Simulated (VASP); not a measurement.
Computed with vdW-DF-cx, VASP's PBE PAW potentials (set 64) (plane waves; VASP).

The input files of a VASP run:

**KPOINTS**
```
k-points along high-symmetry lines
15
Line-mode
Reciprocal
  0.000000   0.000000   0.000000 ! GAMMA
  0.500000   0.000000   0.500000 ! X

  0.500000   0.000000   0.500000 ! X
  0.625000   0.250000   0.625000 ! U

  0.375000   0.375000   0.750000 ! K
  0.000000   0.000000   0.000000 ! GAMMA

  0.000000   0.000000   0.000000 ! GAMMA
  0.500000   0.500000   0.500000 ! L

  0.500000   0.500000   0.500000 ! L
  0.500000   0.250000   0.750000 ! W

  0.500000   0.250000   0.750000 ! W
  0.500000   0.000000   0.500000 ! X
```

### INCAR
```
SYSTEM  =  EuO
PREC  =  Accurate; ENCUT  =  520; LREAL  =  F
LASPH  =  T; ICHARG  =  11
EDIFF  =  1E-7; NELM  =  100; ALGO  =  Normal
LMAXMIX  =  6
ISMEAR  =  0; SIGMA  =  0.05
GGA  =  CX; LUSE_VDW  =  T; AGGAC  =  0.0
LWAVE  =  F; LCHARG  =  F; LORBIT  =  11
```

POSCAR:
```
EuO
1.0
  0.0000000000   2.4563403313   2.4563403313
  2.4563403313   0.0000000000   2.4563403313
  2.4563403313   2.4563403313   0.0000000000
Eu O
1 1
Cart
  0.0000000000   0.0000000000   0.0000000000
  2.4563403313   2.4563403313   2.4563403313
```

POTCAR, in this order: Eu_2 O (PBE.64 set). Program: vasp_std. Read from the step before: CHGCAR.

The resulting files:

File OSZICAR:
```
       N       E                     dE             d eps       ncg     rms          rms(c)
DAV:   1     0.873283378807E+02    0.87328E+02   -0.62432E+03  2060   0.122E+03
DAV:   2     0.612381834570E+00   -0.86716E+02   -0.81943E+02  2773   0.323E+02
DAV:   3    -0.766203825625E+01   -0.82744E+01   -0.73260E+01  3231   0.899E+01
DAV:   4    -0.782079399986E+01   -0.15876E+00   -0.15828E+00  3177   0.104E+01
DAV:   5    -0.782204481828E+01   -0.12508E-02   -0.12504E-02  2840   0.723E-01
DAV:   6    -0.782205741344E+01   -0.12595E-04   -0.12594E-04  2851   0.702E-02
DAV:   7    -0.782205766353E+01   -0.25008E-06   -0.25009E-06  3034   0.950E-03
DAV:   8    -0.782205766625E+01   -0.27212E-08   -0.27376E-08  2089   0.782E-04
   1 F= -.78220577E+01 E0= -.78220577E+01  d E =-.180136E-19
```

**OUTCAR**
```
 val. band max:        1.6493007725   @ k =   0.5000   0.0000   0.5000

 cond. band min:       4.2165823872   @ k =   0.5000   0.0000   0.5000



 k-point     1 :       0.0000    0.0000    0.0000
  band No.  band energies     occupation
      1     -13.7741      2.00000
      2     -12.5174      2.00000
      3     -12.5174      2.00000
      4     -12.5174      2.00000
      5       1.5424      2.00000
      6       1.5424      2.00000
      7       1.5424      2.00000
      8       6.3254      0.00000
      9       7.6591      0.00000
     10       7.6591      0.00000
     11       7.6591      0.00000

 k-point     2 :       0.0357    0.0000    0.0357
  band No.  band energies     occupation
      1     -13.8590      2.00000
      2     -12.5255      2.00000
      3     -12.5255      2.00000
      4     -12.4291      2.00000
      5       1.4235      2.00000
      6       1.5349      2.00000
      7       1.5349      2.00000
      8       6.4222      0.00000
      9       7.5776      0.00000
     10       7.7308      0.00000
     11       7.7308      0.00000

 k-point     3 :       0.0714    0.0000    0.0714
  band No.  band energies     occupation
      1     -14.0556      2.00000
      2     -12.5493      2.00000
      3     -12.5493      2.00000
      4     -12.2260      2.00000
      5       1.1178      2.00000
      6       1.5148      2.00000
      7       1.5148      2.00000
      8       6.6708      0.00000
      9       7.3523      0.00000
     10       7.9416      0.00000
     11       7.9416      0.00000

 k-point     4 :       0.1071    0.0000    0.1071
  band No.  band energies     occupation
      1     -14.2836      2.00000
      2     -12.5875      2.00000
      3     -12.5875      2.00000
      4     -11.9990      2.00000
      5       0.7314      2.00000
      6       1.4885      2.00000
      7       1.4885      2.00000
      8       6.9947      0.00000
      9       7.0275      0.00000
     10       8.2801      0.00000
...
```

The 4f electrons are frozen in the core of the lanthanide potential, so 4f levels, which can set the real gap, and their magnetism are missing. The density is held fixed in this step, so its total energy and stress have no physical meaning.

The compound is EuO in the rock salt structure. It was relaxed first, which changed the volume by -13 %.
